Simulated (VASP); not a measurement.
All values below come from LDA (Ceperley-Alder, Perdew-Zunger), VASP's LDA PAW potentials (set 64) (plane waves; VASP).

VASP ran on this input.

INCAR:
```
ALGO = Normal
LASPH = .TRUE.   # aspherical one-centre terms
LCHARG = .FALSE.
SYSTEM = Sr
ICHARG = 11   # fixed density
LREAL = .FALSE.   # projection in real space or not
ISMEAR = 0
LORBIT = 11   # lm-projected
NELM = 100   # most electronic steps
LWAVE = .FALSE.
EDIFF = 1E-7   # SCF stop (eV)
LMAXMIX = 4   # l cut-off of mixed one-centre charges
PREC = Accurate
ENCUT = 520   # plane-wave cut-off (eV)
SIGMA = 0.05
```

### POSCAR
```
Sr
1
   -0.0000000000     2.8926254183     2.8926254183
    2.8926254183     0.0000000000     2.8926254183
    2.8926254183     2.8926254183     0.0000000000
Sr
1
Direct
  0.0000000000   0.0000000000   0.0000000000
```

File KPOINTS:
```
k-points along high-symmetry lines
15
Line-mode
Reciprocal
  0.000000   0.000000   0.000000 ! GAMMA
  0.500000   0.000000   0.500000 ! X

  0.500000   0.000000   0.500000 ! X
  0.625000   0.250000   0.625000 ! U

  0.375000   0.375000   0.750000 ! K
  0.000000   0.000000   0.000000 ! GAMMA

  0.000000   0.000000   0.000000 ! GAMMA
  0.500000   0.500000   0.500000 ! L

  0.500000   0.500000   0.500000 ! L
  0.500000   0.250000   0.750000 ! W

  0.500000   0.250000   0.750000 ! W
  0.500000   0.000000   0.500000 ! X
```

POTCAR, in this order: Sr_sv (LDA.64 set). Program: vasp_std. Read from the step before: CHGCAR.

What VASP printed:

**OSZICAR**
```
       N       E                     dE             d eps       ncg     rms          rms(c)
DAV:   1     0.375831502009E+02    0.37583E+02   -0.49681E+03  1620   0.971E+02
DAV:   2    -0.732964252388E+00   -0.38316E+02   -0.37921E+02  1785   0.170E+02
DAV:   3    -0.218388242466E+01   -0.14509E+01   -0.14369E+01  2487   0.279E+01
DAV:   4    -0.222299105889E+01   -0.39109E-01   -0.39093E-01  2339   0.394E+00
DAV:   5    -0.222345099295E+01   -0.45993E-03   -0.45970E-03  2526   0.278E-01
DAV:   6    -0.222345309093E+01   -0.20980E-05   -0.20976E-05  2281   0.187E-02
DAV:   7    -0.222345311484E+01   -0.23908E-07   -0.24179E-07  2463   0.136E-03
   1 F= -.22234531E+01 E0= -.22227613E+01  d E =-.138372E-02
```

**OUTCAR**
```
 val. band max:        1.9036198827   @ k =   0.5000   0.3214   0.6786

 cond. band min:       1.9312979999   @ k =   0.5000   0.3393   0.6607



 k-point     1 :       0.0000    0.0000    0.0000
  band No.  band energies     occupation
      1     -34.3445      2.00000
      2     -16.2960      2.00000
      3     -16.2960      2.00000
      4     -16.2960      2.00000
      5      -1.9773      2.00000
      6       4.2497      0.00000
      7       4.2497      0.00000
      8       4.2497      0.00000
      9       5.9227      0.00000

 k-point     2 :       0.0357    0.0000    0.0357
  band No.  band energies     occupation
      1     -34.3440      2.00000
      2     -16.3001      2.00000
      3     -16.2975      2.00000
      4     -16.2975      2.00000
      5      -1.9457      2.00000
      6       4.2010      0.00000
      7       4.2659      0.00000
      8       4.2659      0.00000
      9       5.8835      0.00000

 k-point     3 :       0.0714    0.0000    0.0714
  band No.  band energies     occupation
      1     -34.3428      2.00000
      2     -16.3120      2.00000
      3     -16.3017      2.00000
      4     -16.3017      2.00000
      5      -1.8517      2.00000
      6       4.0649      0.00000
      7       4.3147      0.00000
      8       4.3147      0.00000
      9       5.7544      0.00000

 k-point     4 :       0.1071    0.0000    0.1071
  band No.  band energies     occupation
      1     -34.3407      2.00000
      2     -16.3310      2.00000
      3     -16.3085      2.00000
      4     -16.3085      2.00000
      5      -1.6974      2.00000
      6       3.8652      0.00000
      7       4.3964      0.00000
      8       4.3964      0.00000
      9       5.4373      0.00000

 k-point     5 :       0.1429    0.0000    0.1429
  band No.  band energies     occupation
      1     -34.3379      2.00000
      2     -16.3559      2.00000
      3     -16.3175      2.00000
      4     -16.3175      2.00000
...
```

The density is held fixed in this step, so its total energy and stress have no physical meaning. The printed band edges come only from the sampled k-points on these lines, so the 0.03 eV between them is not a real band gap: fcc Sr is a metal.

The compound is Sr in the fcc structure. It was relaxed first, which changed the volume by -14 %.
